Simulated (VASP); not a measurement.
# Li5Ge (I4/mmm) in VASP: single point with PBE

Aim: the single point of Li5Ge with PBE.

Program: VASP 6.6.1. These are calculated values, not measurements. Logs are shortened: lines on timing, memory, paths and dates and some standing lists are left out, and cuts for length are marked.

## (1) The cell of the first run

Symmetry: I4/mmm, No. 139, tetragonal system. Conventional cell: a = 6.022 Å, b = 6.022 Å, c = 4.310 Å, α = 90.00°, β = 90.00°, γ = 90.00°. Around Li (site symmetry m2m) lie 1 Ge at 1.77 Å. Li (site symmetry 4/mmm) has 2 Ge at 2.15 Å as nearest neighbours. Around Ge (site symmetry 4/mmm) lie 4 Li at 1.77 Å.

The cell was built by a generator and needn't be a form met in nature.

## (2) Single point, PBE (random cell by space group and Wyckoff sites (I4/mmm, No. 139))

The input, INCAR:

```
SYSTEM = Li5Ge
  PREC = Accurate
  ENCUT = 520
  EDIFF = 1E-6
  ISMEAR = 0
  SIGMA = 0.1
  LREAL = .False.
  LASPH = .True.
  NELM = 100
  ALGO = Fast
  ISIF = 2
  LWAVE = .False.
  LCHARG = .False.
  GGA = PE
  NBANDS = 24
```

The input, KPOINTS:

```
Automatic mesh
0
Gamma
  6 6 6
  0 0 0
```

The input, POSCAR:

```
Li5Ge
1.0
   -3.0108331300      3.0108331300      2.1549671600
    3.0108331300     -3.0108331300      2.1549671600
    3.0108331300      3.0108331300     -2.1549671600
Li Ge
5 1
Direct
    0.0000000000      0.7059719100      0.7059719100
    0.0000000000      0.2940280900      0.2940280900
    0.7059719100      0.0000000000      0.7059719100
    0.2940280900      0.0000000000      0.2940280900
    0.5000000000      0.5000000000      0.0000000000
    0.0000000000      0.0000000000      0.0000000000
```

Potentials or basis: VASP PAW PBE potentials, release 64 (Li_sv, Ge_d).

Run with:

```
cat potpaw_PBE.64/Li_sv/POTCAR potpaw_PBE.64/Ge_d/POTCAR > POTCAR
mpirun -np 1 vasp_std > vasp.out
```

OUTCAR:

```text
SYSTEM = Li5Ge
   PREC = Accurate
   ENCUT = 520
   EDIFF = 1E-6
   ISMEAR = 0
   LREAL = .False.
   LASPH = .True.
   NELM = 100
   ISIF = 2
   GGA = PE

 ion  position               nearest neighbor table
   1  0.000  0.706  0.706-   6 1.77   2 2.48   3 2.50   4 2.50
   2  0.000  0.294  0.294-   6 1.77   1 2.48   4 2.50   3 2.50
   3  0.706  0.000  0.706-   6 1.77   4 2.48   2 2.50   1 2.50
   4  0.294  0.000  0.294-   6 1.77   3 2.48   2 2.50   1 2.50
   5  0.500  0.500  0.000-   6 2.15   6 2.15
   6  0.000  0.000  0.000-   1 1.77   2 1.77   3 1.77   4 1.77   5 2.15   5 2.15

  LATTYP: Found a body centered tetragonal cell.
 ALAT       =     6.0216662600
 C/A-ratio  =     0.7157378264

  Lattice vectors:

 A1 = (  -3.0108331300,   3.0108331300,   2.1549671600)
 A2 = (   3.0108331300,  -3.0108331300,   2.1549671600)
 A3 = (   3.0108331300,   3.0108331300,  -2.1549671600)

Analysis of symmetry for initial positions (statically):
=====================================================================
 Subroutine PRICEL returns:
 Original cell was already a primitive cell.

 Routine SETGRP: Setting up the symmetry group for a
 body centered tetragonal supercell.

 Subroutine GETGRP returns: Found 16 space group operations
 (whereof 16 operations were pure point group operations)
 out of a pool of 16 trial point group operations.

The static configuration has the point symmetry D_4h.

Analysis of symmetry for dynamics (positions and initial velocities):
=====================================================================
 Subroutine PRICEL returns:
 Original cell was already a primitive cell.

 Routine SETGRP: Setting up the symmetry group for a
 body centered tetragonal supercell.

 Subroutine GETGRP returns: Found 16 space group operations
 (whereof 16 operations were pure point group operations)
 out of a pool of 16 trial point group operations.

The dynamic configuration has the point symmetry D_4h.

 Subroutine INISYM returns: Found 16 space group operations
 (whereof 16 operations are pure point group operations),
 and found     1 'primitive' translations

----------------------------------------------------------------------------------------

                                     Primitive cell

  volume of cell :      78.1401

  direct lattice vectors                    reciprocal lattice vectors
    -3.010833130  3.010833130  2.154967160     0.000000000  0.166066992  0.232022097
     3.010833130 -3.010833130  2.154967160     0.166066992  0.000000000  0.232022097
     3.010833130  3.010833130 -2.154967160     0.166066992  0.166066992  0.000000000

  length of vectors
     4.772223353  4.772223353  4.772223353     0.285328757  0.285328757  0.234854192

  position of ions in fractional coordinates (direct lattice)
     0.000000000  0.705971910  0.705971910
     0.000000000  0.294028090  0.294028090
     0.705971910  0.000000000  0.705971910
     0.294028090  0.000000000  0.294028090
     0.500000000  0.500000000  0.000000000
     0.000000000  0.000000000  0.000000000

  ion indices of the primitive-cell ions
   primitive index   ion index
                 1           1
                 2           2
                 3           3
                 4           4
                 5           5
                 6           6

----------------------------------------------------------------------------------------

 KPOINTS: Automatic mesh

Automatic generation of k-mesh.
 Grid dimensions read from file:
 generate k-points for:    6    6    6

 Generating k-lattice:

  Cartesian coordinates                     Fractional coordinates (reciprocal lattice)
     0.000000000  0.027677832  0.038670350     0.166666667  0.000000000  0.000000000
     0.027677832  0.000000000  0.038670350     0.000000000  0.166666667  0.000000000
     0.027677832  0.027677832  0.000000000     0.000000000  0.000000000  0.166666667

  Length of vectors
     0.047554793  0.047554793  0.039142365

  Shift w.r.t. Gamma in fractional coordinates (k-lattice)
     0.000000000  0.000000000  0.000000000

 Subroutine IBZKPT returns following result:
 ===========================================

 Found     30 irreducible k-points:

 Following reciprocal coordinates:
            Coordinates               Weight
  0.000000  0.000000  0.000000      1.000000
  0.166667  0.000000  0.000000      8.000000
  0.333333  0.000000  0.000000      8.000000
  0.500000 -0.000000  0.000000      4.000000
  0.166667  0.166667  0.000000      8.000000
  0.333333  0.166667  0.000000     16.000000
[... 16 lines left out ...]
 -0.333333 -0.333333  0.166667      8.000000
 -0.166667 -0.333333  0.166667      8.000000
 [... further k-points ...]
   k-points           NKPTS =     30   k-points in BZ     NKDIM =     30   number of bands    NBANDS=     24
   number of dos      NEDOS =    301   number of ions     NIONS =      6
   total plane-waves  NPLWV =  46656
   dimension x,y,z NGX =    36 NGY =   36 NGZ =   36
   dimension x,y,z NGXF=    72 NGYF=   72 NGZF=   72
   ions per type =               5   1
   NGX,Y,Z   is equivalent  to a cutoff of  12.54, 12.54, 12.54 a.u.
   NGXF,Y,Z  is equivalent  to a cutoff of  25.08, 25.08, 25.08 a.u.
 SYSTEM =  Li5Ge
   PREC   = accura    normal or accurate (medium, high low for compatibility)
   ISTART =      0    job   : 0-new  1-cont  2-samecut
   ICHARG =      2    charge: 1-file 2-atom 10-const
   ISPIN  =      1    spin polarized calculation?
   LNONCOLLINEAR =      F non collinear calculations
   LSORBIT =      F    spin-orbit coupling
   LASPH  =      T    aspherical Exc in radial PAW
   ENCUT  =  520.0 eV  38.22 Ry    6.18 a.u.   8.87  8.87  8.87*2*pi/ulx,y,z
   NELM   =    100;   NELMIN=  2; NELMDL= -5     # of ELM steps
   EDIFF  = 0.1E-05   stopping-criterion for ELM
   LREAL  =      F    real-space projection
   EDIFFG = 0.1E-04   stopping-criterion for IOM
   NSW    =      0    number of steps for IOM
   IBRION =     -1    ionic relax: 0-MD 1-quasi-New 2-CG
   NFREE  =      0    steps in history (QN), initial steepest desc. (CG)
   ISIF   =      2    stress and relaxation
   ISYM   =      2    0-nonsym 1-usesym 2-fastsym
   POTIM  = 0.5000    time-step for ionic-motion
   TEBEG  =    0.0;   TEEND  =   0.0 temperature during run
   PSTRESS=    0.0 pullay stress
   NELECT =      29.0000    total number of electrons
   NUPDOWN=      -1.0000    fix difference up-down
   EMIN   =  10.00;   EMAX   =-10.00  energy-range for DOS
   EFERMI =   0.00;   METHOD = LEGACY
   ISMEAR =     0;   SIGMA  =   0.10  broadening in eV -4-tet -1-fermi 0-gaus
   EFERMI_NEDOS =   21; number of points for ismear=-14 and -15
   IALGO  =     68    algorithm
   IMIX   =      4    mixing-type and parameters
     AMIX     =   0.40;   BMIX     =  1.00
     AMIX_MAG =   1.60;   BMIX_MAG =  1.00
  volume/ion in A,a.u.               =      13.02        87.89
  Fermi-wavevector in a.u.,A,eV,Ry     =   1.176475  2.223216 18.831745  1.384094
  Thomas-Fermi vector in A             =   2.312838
   LORBIT       =      0    0 simple, 1 ext, 2 COOP (PROOUT), +10 PAW based schemes
   GGA     = PE    functional components
   LHFCALC =     F    Hartree Fock is set to
   AEXX    =    0.0000 exact exchange contribution
   IVDW    =     0    specifies the selected vdW correction
   LEPSILON=     F    determine dielectric tensor
   LRPA    =     F    only Hartree local field effects (RPA)
 non-spin polarized calculation
 RMM-DIIS sequential band-by-band and
 Gauss-broadening in eV      SIGMA  =   0.10
  energy-cutoff  :      520.00
  volume of cell :       78.14
 maximum number of plane-waves:      2128
   NGX = 17   NGY = 17   NGZ = 17

 number of electron      28.9999987 magnetization

 Free energy of the ion-electron system (eV)
  ---------------------------------------------------
  ext. energy  EPLUGINS =         0.00000000
  ---------------------------------------------------
  free energy    TOTEN  =        -5.79065190 eV

  energy without entropy =       -5.76609973  energy(sigma->0) =       -5.77837582

 E-fermi :   3.0717     XC(G=0):  -8.8434

 val. band max:        3.0681841669   @ k =  -0.3333  -0.3333   0.3333
 cond. band min:       3.0973705456   @ k =  -0.1667   0.1667   0.1667
 fundamental gap:      0.0291863788
 Fermi energy:         3.0716758050

 k-point     1 :       0.0000    0.0000    0.0000
  band No.  band energies     occupation
      1     -43.2065      2.00000
      2     -43.1147      2.00000
      3     -43.1147      2.00000
      4     -43.1066      2.00000
      5     -42.2501      2.00000
      6     -21.2507      2.00000
[... 16 lines left out ...]
     23      10.4411      0.00000
     24      13.4247      0.00000

 k-point     2 :       0.1667    0.0000    0.0000
  band No.  band energies     occupation
      1     -43.2009      2.00000
      2     -43.1201      2.00000
      3     -43.1148      2.00000
      4     -43.1065      2.00000
      5     -42.2499      2.00000
      6     -21.2506      2.00000
[... 16 lines left out ...]
     23      11.3837      0.00000
     24      13.1025      0.00000

 k-point     3 :       0.3333    0.0000    0.0000
  band No.  band energies     occupation
      1     -43.1870      2.00000
      2     -43.1329      2.00000
      3     -43.1151      2.00000
      4     -43.1072      2.00000
      5     -42.2495      2.00000
      6     -21.2504      2.00000
[... 16 lines left out ...]
     23      12.9301      0.00000
     24      13.0892      0.00000
[... 514 lines left out ...]
 k-point    23 :      -0.3333   -0.3333    0.1667
  band No.  band energies     occupation
      1     -43.1752      2.00000
      2     -43.1395      2.00000
      3     -43.1190      2.00000
      4     -43.1085      2.00000
      5     -42.2496      2.00000
      6     -21.2505      2.00000
[... 16 lines left out ...]
     23      12.9033      0.00000
     24      13.1218      0.00000

 k-point    24 :      -0.1667   -0.3333    0.1667
  band No.  band energies     occupation
      1     -43.1853      2.00000
      2     -43.1294      2.00000
      3     -43.1152      2.00000
      4     -43.1120      2.00000
      5     -42.2492      2.00000
      6     -21.2506      2.00000
[... 16 lines left out ...]
     23      13.4853      0.00000
     24      13.5704      0.00000

 [... further k-points ...]

------------------------ aborting loop because EDIFF is reached ----------------------------------------

  FORCE on cell =-STRESS in cart. coord.  units (eV):
  Direction    XX          YY          ZZ          XY          YZ          ZX
  --------------------------------------------------------------------------------------
  -------------------------------------------------------------------------------------
  Total       27.4374212     27.4374212      8.1761288      0.0000000      0.0000000      0.0000000
  in kB      562.5742546    562.5742546    167.6425606      0.0000000      0.0000000      0.0000000
  external PRESSURE =     430.9303566 kB  Pullay stress =       0.0000000 kB

 VOLUME and BASIS-vectors are now :
 -----------------------------------------------------------------------------
  energy-cutoff  :      520.00
  volume of cell :       78.14
      direct lattice vectors                 reciprocal lattice vectors
    -3.010833130  3.010833130  2.154967160     0.000000000  0.166066992  0.232022097
     3.010833130 -3.010833130  2.154967160     0.166066992  0.000000000  0.232022097
     3.010833130  3.010833130 -2.154967160     0.166066992  0.166066992  0.000000000

 POSITION                                       TOTAL-FORCE (eV/Angst)
 -----------------------------------------------------------------------------------
      4.25113      0.00000      0.00000        -6.782344      0.000000     -0.000000
      1.77054      0.00000      0.00000         6.782344      0.000000     -0.000000
      0.00000      4.25113      0.00000         0.000000     -6.782344     -0.000000
      0.00000      1.77054      0.00000         0.000000      6.782344     -0.000000
      0.00000      0.00000      2.15497        -0.000000      0.000000      0.000000
      0.00000      0.00000      0.00000        -0.000000      0.000000     -0.000000
 -----------------------------------------------------------------------------------
    total drift:                               -0.000000     -0.000000      0.000000

  FREE ENERGIE OF THE ION-ELECTRON SYSTEM (eV)
  ---------------------------------------------------
  free  energy   TOTEN  =        -5.7906518965 eV

  energy  without entropy=       -5.7660997336  energy(sigma->0) =       -5.77837582
```

Run time: 4.5 min. Hardware: 1 thread of Intel Xeon Platinum 8375C at 2.90GHz (Ice Lake), shared host; peak memory 0.22 GiB.

Results:

| Property | Result |
| --- | --- |
| Free energy | -5.7907 eV |
| Largest force | 6.782 eV/Å |
| Band gap on the k mesh | none (metal or under the smearing width) |

Forces on the atoms (eV/Å):
```
Li  -6.782  0.000  0.000
Li   6.782  0.000  0.000
Li   0.000 -6.782  0.000
Li   0.000  6.782  0.000
Li   0.000  0.000  0.000
Ge   0.000  0.000  0.000
```

Levels at points of the mesh, in eV from the Fermi level:
```csv
k point,band 11,band 12,band 13,band 14,band 15,band 16,band 17,band 18
"(0.00, 0.00, 0.00)",-8.67,-1.87,-1.09,-0.29,-0.29,0.98,3.82,3.83
"(0.50, 0.00, 0.00)",-8.48,-3.20,-0.87,-0.87,-0.31,0.13,1.42,5.32
"(0.50, 0.50, 0.00)",-8.46,-3.19,-1.60,-0.48,0.24,0.42,2.13,4.89
"(0.50, 0.50, 0.50)",-8.26,-2.88,-2.88,-2.33,-0.56,3.81,5.09,5.20
```

Caveat: the cutoff is under 1.25 times the usual one of these potentials, so pressure, stress and relaxed cells hold a basis-set (Pulay) error; the pressure on the cell as given is tens of GPa; forces of over 1 eV/Å show positions far from the minimum, so gaps and moduli don't describe the material at rest.
